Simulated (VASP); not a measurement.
# TiGe (F-43m) in VASP: relaxation of cell and atoms with PBEsol

Aim: the relaxation of cell and atoms of TiGe with PBEsol.

All numbers are computed with VASP 6.6.1; they aren't measurements. Logs are shortened: lines on timing, memory, paths and dates and some standing lists are left out, and cuts for length are marked.

## (1) Starting point

The structure is cubic, space group F-43m (No. 216). Conventional cell: a = 6.484 Å, b = 6.484 Å, c = 6.484 Å, α = 90.00°, β = 90.00°, γ = 90.00°. Around Ti (site symmetry -43m) lie 4 Ge at 2.81 Å. Around Ge (site symmetry -43m) lie 4 Ti at 2.81 Å.

The cell comes from a database or a generator and needn't be the stable form of this composition.

## (2) Relaxation of cell and atoms, PBEsol

The input, INCAR:

```
PREC = Accurate ; ENCUT = 600
EDIFF = 1E-7 ; ISMEAR = 0
SIGMA = 0.1 ; LREAL = False
LASPH = True ; NELM = 100
ALGO = Normal ; ISIF = 3
LWAVE = False ; LCHARG = False
GGA = PS ; IBRION = 2
NSW = 100 ; EDIFFG = -0.05
```

The input, KPOINTS:

```
regular mesh
0
Gamma
  6 6 6
```

The input, POSCAR:

```
TiGe
1.0
    0.0000000000      3.2417708902      3.2417708902
    3.2417708902      0.0000000000      3.2417708902
    3.2417708902      3.2417708902      0.0000000000
Ti Ge
1 1
Direct
    0.0000000000      0.0000000000      0.0000000000
    0.2500000000      0.2500000000      0.2500000000
```

Potentials or basis: VASP PAW PBE potentials, release 64 (Ti_sv, Ge_d).

Run with:

```bash
cat potpaw_PBE.64/Ti_sv/POTCAR potpaw_PBE.64/Ge_d/POTCAR > POTCAR
mpirun -np 1 vasp_std > vasp.out
```

OUTCAR:

```text
PREC = Accurate
   ENCUT = 600
   EDIFF = 1E-7
   ISMEAR = 0
   LREAL = False
   LASPH = True
   NELM = 100
   ISIF = 3
   GGA = PS
   IBRION = 2
   NSW = 100
   EDIFFG = -0.05

 ion  position               nearest neighbor table
   1  0.000  0.000  0.000-   2 2.81   2 2.81   2 2.81   2 2.81
   2  0.250  0.250  0.250-   1 2.81   1 2.81   1 2.81   1 2.81

  LATTYP: Found a face centered cubic cell.
 ALAT       =     6.4835417804

  Lattice vectors:

 A1 = (   0.0000000000,   3.2417708902,   3.2417708902)
 A2 = (   3.2417708902,   0.0000000000,   3.2417708902)
 A3 = (   3.2417708902,   3.2417708902,   0.0000000000)

Analysis of symmetry for initial positions (statically):
=====================================================================
 Subroutine PRICEL returns:
 Original cell was already a primitive cell.

 Routine SETGRP: Setting up the symmetry group for a
 face centered cubic supercell.

 Subroutine GETGRP returns: Found 24 space group operations
 (whereof 24 operations were pure point group operations)
 out of a pool of 48 trial point group operations.

The static configuration has the point symmetry T_d .

Analysis of symmetry for dynamics (positions and initial velocities):
=====================================================================
 Subroutine PRICEL returns:
 Original cell was already a primitive cell.

 Routine SETGRP: Setting up the symmetry group for a
 face centered cubic supercell.

 Subroutine GETGRP returns: Found 24 space group operations
 (whereof 24 operations were pure point group operations)
 out of a pool of 48 trial point group operations.

The dynamic configuration has the point symmetry T_d .

 Subroutine INISYM returns: Found 24 space group operations
 (whereof 24 operations are pure point group operations),
 and found     1 'primitive' translations

----------------------------------------------------------------------------------------

                                     Primitive cell

  volume of cell :      68.1360

  direct lattice vectors                    reciprocal lattice vectors
     0.000000000  3.241770890  3.241770890    -0.154236686  0.154236686  0.154236686
     3.241770890  0.000000000  3.241770890     0.154236686 -0.154236686  0.154236686
     3.241770890  3.241770890  0.000000000     0.154236686  0.154236686 -0.154236686

  length of vectors
     4.584556359  4.584556359  4.584556359     0.267145777  0.267145777  0.267145777

  position of ions in fractional coordinates (direct lattice)
     0.000000000  0.000000000  0.000000000
     0.250000000  0.250000000  0.250000000

  ion indices of the primitive-cell ions
   primitive index   ion index
                 1           1
                 2           2

----------------------------------------------------------------------------------------

 KPOINTS: regular mesh

Automatic generation of k-mesh.
 Grid dimensions read from file:
 generate k-points for:    6    6    6

 Generating k-lattice:

  Cartesian coordinates                     Fractional coordinates (reciprocal lattice)
    -0.025706114  0.025706114  0.025706114     0.166666667  0.000000000  0.000000000
     0.025706114 -0.025706114  0.025706114     0.000000000  0.166666667  0.000000000
     0.025706114  0.025706114 -0.025706114     0.000000000  0.000000000  0.166666667

  Length of vectors
     0.044524296  0.044524296  0.044524296

  Shift w.r.t. Gamma in fractional coordinates (k-lattice)
     0.000000000  0.000000000  0.000000000

 Subroutine IBZKPT returns following result:
 ===========================================

 Found     16 irreducible k-points:

 Following reciprocal coordinates:
            Coordinates               Weight
  0.000000  0.000000  0.000000      1.000000
  0.166667  0.000000  0.000000      8.000000
  0.333333  0.000000  0.000000      8.000000
  0.500000  0.000000  0.000000      4.000000
  0.166667  0.166667  0.000000      6.000000
  0.333333  0.166667  0.000000     24.000000
[... 8 lines left out ...]
 -0.333333  0.333333  0.166667     24.000000
 -0.333333  0.500000  0.166667     12.000000
   k-points           NKPTS =     16   k-points in BZ     NKDIM =     16   number of bands    NBANDS=     17
   number of dos      NEDOS =    301   number of ions     NIONS =      2
   total plane-waves  NPLWV =  64000
   dimension x,y,z NGX =    40 NGY =   40 NGZ =   40
   dimension x,y,z NGXF=    80 NGYF=   80 NGZF=   80
   ions per type =               1   1
   NGX,Y,Z   is equivalent  to a cutoff of  14.50, 14.50, 14.50 a.u.
   NGXF,Y,Z  is equivalent  to a cutoff of  29.01, 29.01, 29.01 a.u.
 SYSTEM =  unknown system
   PREC   = accura    normal or accurate (medium, high low for compatibility)
   ISTART =      0    job   : 0-new  1-cont  2-samecut
   ICHARG =      2    charge: 1-file 2-atom 10-const
   ISPIN  =      1    spin polarized calculation?
   LNONCOLLINEAR =      F non collinear calculations
   LSORBIT =      F    spin-orbit coupling
   LASPH  =      T    aspherical Exc in radial PAW
   ENCUT  =  600.0 eV  44.10 Ry    6.64 a.u.   9.16  9.16  9.16*2*pi/ulx,y,z
   NELM   =    100;   NELMIN=  2; NELMDL= -5     # of ELM steps
   EDIFF  = 0.1E-06   stopping-criterion for ELM
   LREAL  =      F    real-space projection
   EDIFFG = -.5E-01   stopping-criterion for IOM
   NSW    =    100    number of steps for IOM
   IBRION =      2    ionic relax: 0-MD 1-quasi-New 2-CG
   NFREE  =      1    steps in history (QN), initial steepest desc. (CG)
   ISIF   =      3    stress and relaxation
   ISYM   =      2    0-nonsym 1-usesym 2-fastsym
   POTIM  = 0.5000    time-step for ionic-motion
   TEBEG  =    0.0;   TEEND  =   0.0 temperature during run
   PSTRESS=    0.0 pullay stress
   NELECT =      26.0000    total number of electrons
   NUPDOWN=      -1.0000    fix difference up-down
   EMIN   =  10.00;   EMAX   =-10.00  energy-range for DOS
   EFERMI =   0.00;   METHOD = LEGACY
   ISMEAR =     0;   SIGMA  =   0.10  broadening in eV -4-tet -1-fermi 0-gaus
   EFERMI_NEDOS =   21; number of points for ismear=-14 and -15
   IALGO  =     38    algorithm
   IMIX   =      4    mixing-type and parameters
     AMIX     =   0.40;   BMIX     =  1.00
     AMIX_MAG =   1.60;   BMIX_MAG =  1.00
  volume/ion in A,a.u.               =      34.07       229.90
  Fermi-wavevector in a.u.,A,eV,Ry     =   1.187427  2.243912 19.183986  1.409983
  Thomas-Fermi vector in A             =   2.323579
   LORBIT       =      0    0 simple, 1 ext, 2 COOP (PROOUT), +10 PAW based schemes
   GGA     = PS    functional components
   LHFCALC =     F    Hartree Fock is set to
   AEXX    =    0.0000 exact exchange contribution
   IVDW    =     0    specifies the selected vdW correction
   LEPSILON=     F    determine dielectric tensor
   LRPA    =     F    only Hartree local field effects (RPA)
 conjugate gradient relaxation of ions
 non-spin polarized calculation
 Gauss-broadening in eV      SIGMA  =   0.10
  energy-cutoff  :      600.00
  volume of cell :       68.14
 maximum number of plane-waves:      2301
 NGX is ok and might be reduce to    40
   NGX = 19   NGY = 19   NGZ = 19

--------------------------------------- Ionic step        1  -------------------------------------------

 number of electron      26.0000009 magnetization

 Free energy of the ion-electron system (eV)
  ---------------------------------------------------
  ext. energy  EPLUGINS =         0.00000000
  ---------------------------------------------------
  free energy    TOTEN  =       -11.34356331 eV

  energy without entropy =      -11.34349657  energy(sigma->0) =      -11.34352994

 E-fermi :   1.7212     XC(G=0):  -8.3943

 val. band max:        1.5113111826   @ k =   0.5000   0.5000   0.0000
 cond. band min:       1.9357202979   @ k =  -0.3333   0.5000   0.1667
 fundamental gap:      0.4244091153
 Fermi energy:         1.7212209440

 k-point     1 :       0.0000    0.0000    0.0000
  band No.  band energies     occupation
      1     -55.7259      2.00000
      2     -32.0418      2.00000
      3     -32.0418      2.00000
      4     -32.0418      2.00000
      5     -21.4737      2.00000
      6     -21.4737      2.00000
[... 9 lines left out ...]
     16       4.6888      0.00000
     17       5.9329      0.00000

 k-point     2 :       0.1667    0.0000    0.0000
  band No.  band energies     occupation
      1     -55.7259      2.00000
      2     -32.0427      2.00000
      3     -32.0419      2.00000
      4     -32.0419      2.00000
      5     -21.4740      2.00000
      6     -21.4737      2.00000
[... 665 lines left out ...]
 VOLUME and BASIS-vectors are now :
 -----------------------------------------------------------------------------
  energy-cutoff  :      600.00
  volume of cell :       46.72
      direct lattice vectors                 reciprocal lattice vectors
     0.000000000  2.858561979  2.858561979    -0.174913122  0.174913122  0.174913122
     2.858561979 -0.000000000  2.858561979     0.174913122 -0.174913122  0.174913122
     2.858561979  2.858561979 -0.000000000     0.174913122  0.174913122 -0.174913122

 POSITION                                       TOTAL-FORCE (eV/Angst)
 -----------------------------------------------------------------------------------
      5.71712      2.85856      2.85856         0.000000      0.000000      0.000000
      1.42928      1.42928      1.42928        -0.000000     -0.000000     -0.000000
 -----------------------------------------------------------------------------------
    total drift:                               -0.000000     -0.000000     -0.000000

  FREE ENERGIE OF THE ION-ELECTRON SYSTEM (eV)
  ---------------------------------------------------
  free  energy   TOTEN  =       -12.3250489857 eV

  energy  without entropy=      -12.3229173203  energy(sigma->0) =      -12.32398315

--------------------------------------- Ionic step        3  -------------------------------------------

 number of electron      25.9999997 magnetization

 Free energy of the ion-electron system (eV)
  ---------------------------------------------------
  ext. energy  EPLUGINS =         0.00000000
  ---------------------------------------------------
  free energy    TOTEN  =       -12.33017110 eV

  energy without entropy =      -12.32833602  energy(sigma->0) =      -12.32925356

 E-fermi :   3.9708     XC(G=0):  -9.9031

 val. band max:        3.8919439852   @ k =   0.5000   0.5000   0.0000
 cond. band min:       4.0452898791   @ k =   0.5000   0.5000   0.0000
 fundamental gap:      0.1533458940
 Fermi energy:         3.9708294144

 k-point     1 :       0.0000    0.0000    0.0000
  band No.  band energies     occupation
      1     -52.8599      2.00000
      2     -29.2183      2.00000
      3     -29.2183      2.00000
      4     -29.2183      2.00000
      5     -19.0548      2.00000
      6     -19.0548      2.00000
[... 9 lines left out ...]
     16       8.9002      0.00000
     17      10.3262      0.00000

 k-point     2 :       0.1667    0.0000    0.0000
  band No.  band energies     occupation
      1     -52.8595      2.00000
      2     -29.2232      2.00000
      3     -29.2189      2.00000
      4     -29.2189      2.00000
      5     -19.0572      2.00000
      6     -19.0555      2.00000
[... 302 lines left out ...]
 VOLUME and BASIS-vectors are now :
 -----------------------------------------------------------------------------
  energy-cutoff  :      600.00
  volume of cell :       47.74
      direct lattice vectors                 reciprocal lattice vectors
     0.000000000  2.879330893  2.879330893    -0.173651455  0.173651455  0.173651455
     2.879330893 -0.000000000  2.879330893     0.173651455 -0.173651455  0.173651455
     2.879330893  2.879330893 -0.000000000     0.173651455  0.173651455 -0.173651455

 POSITION                                       TOTAL-FORCE (eV/Angst)
 -----------------------------------------------------------------------------------
      0.00000      0.00000      0.00000         0.000000      0.000000      0.000000
      1.43967      1.43967      1.43967        -0.000000     -0.000000     -0.000000
 -----------------------------------------------------------------------------------
    total drift:                               -0.000000     -0.000000     -0.000000

  FREE ENERGIE OF THE ION-ELECTRON SYSTEM (eV)
  ---------------------------------------------------
  free  energy   TOTEN  =       -12.3301710969 eV

  energy  without entropy=      -12.3283360176  energy(sigma->0) =      -12.32925356

 reached required accuracy - stopping structural energy minimisation
```

Run time: 84 s. Hardware: 1 thread of Intel Xeon Platinum 8488C (Sapphire Rapids), shared host; peak memory 0.25 GiB.

What came out:

- Free energy: -12.3302 eV
- Relaxed volume: 23.87 Å³/atom
- Relaxed cell: a = 4.072 Å, b = 4.072 Å, c = 4.072 Å, α = 60.00°, β = 60.00°, γ = 60.00°
- Space group after relaxing (to 0.05 Å): F-43m (No. 216)
- Energy gained by relaxing: 493.3 meV/atom
- Ionic steps: 3
- Pressure after relaxing: 0.1 GPa
- Band gap on the k mesh: 0.15 eV, direct

The path:
```csv
step,energy change (eV),largest force (eV/Å),pressure (GPa),volume (Å³)
1,0.0000,0.0000,-11.52,68.14
2,-0.9815,0.0000,1.57,46.72
3,-0.9866,0.0000,0.06,47.74
```

Final structure:
```
Ti Ge
1.0
     0.00000    2.87933    2.87933
     2.87933    0.00000    2.87933
     2.87933    2.87933    0.00000
Ti Ge
1 1
Direct
  0.00000 0.00000 0.00000
  0.25000 0.25000 0.25000
```

Levels at points of the mesh, in eV from the valence-band top:
```
           k point  band 11  band 12  band 13  band 14  band 15  band 16
(0.00, 0.00, 0.00)    -1.01    -1.01    -1.01     1.08     1.08     5.01
(0.50, 0.00, 0.00)    -2.70    -0.74    -0.74     1.29     1.29     1.52
(0.50, 0.50, 0.00)    -2.76     0.00     0.00     0.15     1.47     1.78
```

Caveat: the volume moved by over 15 % at a fixed basis, so the end points are rough; the PAW data sets were made with another functional, which shifts forces and pressure a little; the relaxation stopped at a loose force limit of 0.05 eV/Å, so its end isn't a converged minimum. A k mesh can miss the band edges.
